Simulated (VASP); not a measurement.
**P (relaxed from the omega structure, space group P6/mmm): computed properties**

Level of theory: PBEsol GGA, VASP's PBE PAW potentials (set 64) (plane waves; VASP).

```
Item                                                                                    Value
----------------------------------  ---------------------------------------------------------
space group                                                                      P6/mmm (191)
cell                                a = b = 4.397 Å, c = 2.465 Å, α = β = 90.00°, γ = 120.00°
volume per atom                                                                13.76 Å^3/atom
band gap (over mesh and band path)                   none (metal, semimetal or under 0.01 eV)
Hill bulk modulus                                                                     111 GPa
Hill shear modulus                                                                   64.8 GPa
Poisson's ratio                                                                         0.255
density                                                                            3.74 g/cm³
optical Γ-point spectrum                                     172i, 89i (×2), 41, 61 (×2) cm⁻¹
C11                                                                                   220 GPa
C12                                                                                   8.9 GPa
C13                                                                                  68.1 GPa
C33                                                                                   299 GPa
C44                                                                                  33.5 GPa
C66                                                                                   106 GPa
```

```xyz
3
Lattice="4.3971 0.0000 0.0000 -2.1985 3.8080 0.0000 0.0000 0.0000 2.4647" Properties=species:S:1:pos:R:3 pbc="T T T"
P      0.0000     0.0000     0.0000
P      0.0000     2.5386     1.2324
P      2.1985     1.2693     1.2324
```

The elastic constants and moduli are clamped-ion values: the atoms weren't relaxed within the strained cells. Finite-difference elastic constants of metals are sensitive to mesh and smearing; shear constants can be off by tens of GPa.

The structure was generated: P was put into the omega type (P6/mmm), which need not be its known phase. It was relaxed first. Symmetry was kept, and the imaginary Γ-point modes show that the structure is unstable to distortions of the atoms, which weren't followed. The values belong to this symmetry-held structure, not to a stable phase of phosphorus.
